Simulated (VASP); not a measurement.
OSZICAR of a VASP run on Li$_{3}$N (alpha):

### OSZICAR
```
       N       E                     dE             d eps       ncg     rms          rms(c)
DAV:   1     0.644550283976E+02    0.64455E+02   -0.73404E+03   616   0.150E+03
DAV:   2    -0.116702862897E+02   -0.76125E+02   -0.70812E+02   880   0.273E+02
DAV:   3    -0.189632289679E+02   -0.72929E+01   -0.72504E+01   877   0.834E+01
DAV:   4    -0.197897156352E+02   -0.82649E+00   -0.82502E+00  1037   0.205E+01
DAV:   5    -0.198023936858E+02   -0.12678E-01   -0.12677E-01   801   0.340E+00    0.987E+00
DAV:   6    -0.158592122602E+02    0.39432E+01   -0.25528E+01   765   0.247E+01    0.454E+00
DAV:   7    -0.156917726531E+02    0.16744E+00   -0.15480E+00   840   0.758E+00    0.228E+00
DAV:   8    -0.156133042409E+02    0.78468E-01   -0.36325E-01   731   0.514E+00    0.114E+00
DAV:   9    -0.156030977935E+02    0.10206E-01   -0.49808E-02   803   0.150E+00    0.337E-01
DAV:  10    -0.156040476440E+02   -0.94985E-03   -0.34530E-03   795   0.380E-01    0.713E-02
DAV:  11    -0.156039486725E+02    0.98971E-04   -0.11772E-03   834   0.182E-01    0.263E-02
DAV:  12    -0.156039617819E+02   -0.13109E-04   -0.10243E-04   762   0.675E-02    0.111E-02
DAV:  13    -0.156039580002E+02    0.37817E-05   -0.18636E-05   858   0.261E-02    0.205E-03
DAV:  14    -0.156039580476E+02   -0.47429E-07   -0.74837E-07   872   0.748E-03
   1 F= -.15603958E+02 E0= -.15603958E+02  d E =-.116064E-21
```

Which electronic solver shows in the log?

It is blocked Davidson (ALGO = Normal, or the opening steps of other solvers). The INCAR had ALGO = Normal.

Can the final energy be trusted as converged?

The calculation finished and met its thresholds. It stopped with EDIFF = 1E-7, NELM = 100 (PBE GGA, plane waves, VASP's PBE PAW potentials (set 64)).

The compound is Li3N in the alpha structure. This cell was strained or had an atom moved on purpose.
